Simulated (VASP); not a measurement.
Computed with PBE GGA, VASP's PBE PAW potentials (set 64) (plane waves; VASP).

Input for VASP

**POSCAR**
```
GaN
1
    0.0000000000     2.2750713718     2.2750713718
    2.2750713718     0.0000000000     2.2750713718
    2.2750713718     2.2750713718     0.0000000000
Ga N
1 1
Direct
  0.0329659988  -0.0329659988  -0.0329659988
  0.2500000000   0.2500000000   0.2500000000
```

### INCAR
```
! general
SYSTEM =GaN
PREC   =Accurate
ENCUT  =600
LREAL  =F   ! projection in real space or not
LASPH  =T

! electronic loop
EDIFF  =1E-7   ! SCF stop (eV)
NELM   =100
ALGO   =Normal
LMAXMIX=4

! smearing
ISMEAR =0
SIGMA  =0.05   ! width (eV)

! functional
GGA    =PE

! ions
ISIF   =2   ! forces and stress, cell fixed

! output
LWAVE  =F
LCHARG =F
```

File KPOINTS:
```
Automatic mesh
0
Gamma
10 10 10
0 0 0
```

POTCAR, in this order: Ga_d N (PBE.64 set). Program: vasp_std.

What VASP printed:

### OUTCAR
```
 ion  position               nearest neighbor table
   1  0.033  0.967  0.967-   2 1.89   2 1.89   2 2.06   2 2.06
   2  0.250  0.250  0.250-   1 1.89   1 1.89   1 2.06   1 2.06
  LATTYP: Found a face centered cubic cell.
 ALAT       =     4.5501427436
 Subroutine PRICEL returns:
 Original cell was already a primitive cell.
 Subroutine GETGRP returns: Found  4 space group operations
The static configuration has the point symmetry C_2v.
The dynamic configuration has the point symmetry C_2v.
 Subroutine INISYM returns: Found  4 space group operations
 Subroutine IBZKPT returns following result:
 Found    171 irreducible k-points:

 Following reciprocal coordinates:
            Coordinates               Weight
  0.000000  0.000000  0.000000      1.000000
  0.100000  0.000000  0.000000      4.000000
  0.000000  0.100000  0.000000      4.000000
  0.200000  0.000000  0.000000      4.000000
  0.000000  0.200000  0.000000      4.000000
  0.300000  0.000000  0.000000      4.000000
  0.000000  0.300000  0.000000      4.000000
  0.400000  0.000000  0.000000      4.000000
  0.000000  0.400000  0.000000      4.000000
  0.500000  0.000000  0.000000      2.000000
  0.000000  0.500000  0.000000      2.000000
  0.100000  0.100000  0.000000      4.000000
  0.000000  0.100000  0.100000      2.000000
  0.200000  0.100000  0.000000      8.000000
  0.000000  0.200000  0.100000      4.000000
  0.100000  0.000000  0.200000      8.000000
  0.100000 -0.100000 -0.100000      4.000000
  0.300000  0.100000  0.000000      8.000000
  0.000000  0.300000  0.100000      4.000000
  0.100000  0.000000  0.300000      8.000000
  0.200000 -0.100000 -0.100000      4.000000
  0.400000  0.100000  0.000000      8.000000
  0.000000  0.400000  0.100000      4.000000
  0.100000  0.000000  0.400000      8.000000
  0.300000 -0.100000 -0.100000      4.000000
  0.500000  0.100000  0.000000      8.000000
  0.000000  0.500000  0.100000      4.000000
  0.100000  0.000000  0.500000      8.000000
  0.400000 -0.100000 -0.100000      4.000000
 -0.400000  0.100000  0.000000      8.000000
  0.000000 -0.400000  0.100000      4.000000
  0.100000  0.000000 -0.400000      8.000000
  0.500000 -0.100000 -0.100000      4.000000
 -0.300000  0.100000  0.000000      8.000000
  0.000000 -0.300000  0.100000      4.000000
  0.100000  0.000000 -0.300000      8.000000
 -0.400000 -0.100000 -0.100000      4.000000
 -0.200000  0.100000  0.000000      8.000000
  0.000000 -0.200000  0.100000      4.000000
  0.100000  0.000000 -0.200000      8.000000
   k-points           NKPTS =    171   k-points in BZ     NKDIM =    171   number of bands    NBANDS=     13
   number of dos      NEDOS =    301   number of ions     NIONS =      2
   total plane-waves  NPLWV =  21952
   dimension x,y,z NGX =    28 NGY =   28 NGZ =   28
   dimension x,y,z NGXF=    56 NGYF=   56 NGZF=   56
   ions per type =               1   1
   PREC   = accura    normal or accurate (medium, high low for compatibility)
   ISTART =      0    job   : 0-new  1-cont  2-samecut
   ICHARG =      2    charge: 1-file 2-atom 10-const
   ISPIN  =      1    spin polarized calculation?
   LNONCOLLINEAR =      F non collinear calculations
   LSORBIT =      F    spin-orbit coupling
   INIWAV =      1    electr: 0-lowe 1-rand  2-diag
   ENCUT  =  600.0 eV  44.10 Ry    6.64 a.u.   6.43  6.43  6.43*2*pi/ulx,y,z
   NELM   =    100;   NELMIN=  2; NELMDL= -5     # of ELM steps
   EDIFF  = 0.1E-06   stopping-criterion for ELM
   LREAL  =      F    real-space projection
   NLSPLINE    = F    spline interpolate recip. space projectors
   LMAXMIX     =    4 max onsite mixed and CHGCAR
...
```

File OSZICAR:
```
       N       E                     dE             d eps       ncg     rms          rms(c)
DAV:   1     0.100201922850E+03    0.10020E+03   -0.10382E+04  4653   0.273E+03
DAV:   2    -0.522575780290E+01   -0.10543E+03   -0.98973E+02  4947   0.394E+02
DAV:   3    -0.138767475374E+02   -0.86510E+01   -0.85844E+01  5076   0.996E+01
DAV:   4    -0.140359074558E+02   -0.15916E+00   -0.15899E+00  5266   0.147E+01
DAV:   5    -0.140385026229E+02   -0.25952E-02   -0.25950E-02  4998   0.166E+00    0.771E+00
DAV:   6    -0.120293733890E+02    0.20091E+01   -0.62568E+00  6869   0.497E+01    0.267E+00
DAV:   7    -0.120397053573E+02   -0.10332E-01   -0.36865E-01  4461   0.848E+00    0.177E+00
DAV:   8    -0.120356589031E+02    0.40465E-02   -0.79247E-02  5160   0.477E+00    0.833E-01
DAV:   9    -0.120298839398E+02    0.57750E-02   -0.23554E-02  6716   0.382E+00    0.207E-01
DAV:  10    -0.120302440132E+02   -0.36007E-03   -0.17108E-03  4740   0.651E-01    0.767E-02
DAV:  11    -0.120301888750E+02    0.55138E-04   -0.25549E-04  6644   0.316E-01    0.110E-02
DAV:  12    -0.120301938614E+02   -0.49864E-05   -0.25060E-05  5042   0.752E-02    0.651E-03
DAV:  13    -0.120301937516E+02    0.10978E-06   -0.15007E-06  5171   0.126E-02    0.203E-03
DAV:  14    -0.120301937010E+02    0.50678E-07   -0.12714E-07  3541   0.403E-03
   1 F= -.12030194E+02 E0= -.12030194E+02  d E =-.212309E-16
```

**OUTCAR**
```
------------------------ aborting loop because EDIFF is reached ----------------------------------------
  FORCE on cell =-STRESS in cart. coord.  units (eV):
  Direction    XX          YY          ZZ          XY          YZ          ZX
  --------------------------------------------------------------------------------------
  Total        0.0008314      0.3747283      0.3747283      0.0000000     -1.0645869      0.0000000
  in kB        0.0565589     25.4924729     25.4924729      0.0000000    -72.4230221      0.0000000
  external PRESSURE =      17.0138349 kB  Pullay stress =       0.0000000 kB
  volume of cell :       23.55
      direct lattice vectors                 reciprocal lattice vectors
     0.000000000  2.275071372  2.275071372    -0.219773325  0.219773325  0.219773325
     2.275071372  0.000000000  2.275071372     0.219773325 -0.219773325  0.219773325
     2.275071372  2.275071372  0.000000000     0.219773325  0.219773325 -0.219773325
 POSITION                                       TOTAL-FORCE (eV/Angst)
 -----------------------------------------------------------------------------------
      4.40014      2.27507      2.27507         1.640945      0.000000      0.000000
      1.13754      1.13754      1.13754        -1.640945      0.000000      0.000000
 -----------------------------------------------------------------------------------
    total drift:                               -0.000065     -0.000000     -0.000001
  FREE ENERGIE OF THE ION-ELECTRON SYSTEM (eV)
  ---------------------------------------------------
  free  energy   TOTEN  =       -12.0301937010 eV

  energy  without entropy=      -12.0301937010  energy(sigma->0) =      -12.03019370
```
(Selected blocks of OUTCAR.)

The compound is GaN in the zinc blende structure, a metastable form; wurtzite is the usual one. This cell was strained or had an atom moved on purpose.
